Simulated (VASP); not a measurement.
Calculation: PBEsol GGA, VASP's PBE PAW potentials (set 64) (plane waves; VASP 6.6.1). For the alloy's cell: Settings: 400 eV cut-off, 4×4×8 Γ-centred mesh, tetrahedra with Blöchl corrections, potentials In_d P Ga_d.

| end member | E (eV/atom) | V (Å³/atom) | gap (eV) |
|---|---|---|---|
| GaP (zinc blende) | -4.9607 | 20.04 | 1.45 (indirect; 1.83 direct) |
| InP (zinc blende) | -4.5780 | 25.38 | 0.57 (direct) |

An ordered cell with a fraction 0.75 of the second end member relaxes to

```cif
data_GaIn3P4
_chemical_formula_sum 'In3 P4 Ga1'
_space_group_name_H-M_alt 'P 1'
_space_group_IT_number 1
_cell_length_a 8.16051
_cell_length_b 8.16051
_cell_length_c 4.07598
_cell_angle_alpha 60.035
_cell_angle_beta 60.035
_cell_angle_gamma 59.972
loop_
_space_group_symop_operation_xyz
  'x, y, z'
loop_
_atom_site_label
_atom_site_type_symbol
_atom_site_fract_x
_atom_site_fract_y
_atom_site_fract_z
_atom_site_occupancy
In1 In 0.99925 0.99925 0.00151 1
In2 In 0.99907 0.50111 0.99982 1
In3 In 0.50111 0.99907 0.99982 1
P1 P 0.12502 0.12502 0.24996 1
P2 P 0.14130 0.61962 0.23908 1
P3 P 0.61962 0.14130 0.23908 1
P4 P 0.61485 0.61485 0.27029 1
Ga1 Ga 0.49979 0.49979 0.00043 1
```

Unless said otherwise, spin-orbit coupling is left out, though it shifts the bands of the heavy elements here.

Problem. Estimate the mixing energy, the deviation from a linear volume and the gap.

Solution. Its energy is -4.6498 eV/atom, so the mixing energy is 24 meV/atom. The volume of 24.00 Å³/atom lies -0.2 % from the linear mean. The gap is 0.54 eV against a linear mean of 0.79 eV, an effective bowing parameter of 1.3 eV for the smallest gap in this ordering. It isn't the bowing of the direct gap at Γ, since GaP's smallest gap is indirect while those of InP and this cell are direct.
